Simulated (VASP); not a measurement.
A 71-atom supercell of GaN (wurtzite) holds C on the Ga site with a neighbouring N vacancy in charge state +1. It is relaxed twice with PBE, with the total moment held at 1 and at 3 μB, and each relaxed structure then gets a single-point HSE06 calculation at the same moment. All values below come from HSE06 screened hybrid, VASP's PBE PAW potentials (set 64) (plane waves; VASP 6.6.1). Numerical set-up: PREC = Normal, LREAL = Auto, ISYM = 0, NELECT = 283.0, EDIFF = 1E-5, 400 eV cut-off, 1×1×1 Γ-centred mesh, Gaussian smearing of 0.050 eV, potentials Ga N C.

The cell is charged, with a uniform compensating background. The supercell is sampled at Γ alone, which is coarse: total energies, pressure and levels can be off, energies of defects by several tenths of an eV.

Which spin state lies lower, and by how much?

The state with 1 μB lies lower, by 2.28 eV.

The cell is a supercell with a defect, built from GaN (wurtzite). The cell's shape and the atoms' positions come from PBE relaxations, and forces of up to 0.6 eV/Å remain on the atoms in HSE06.
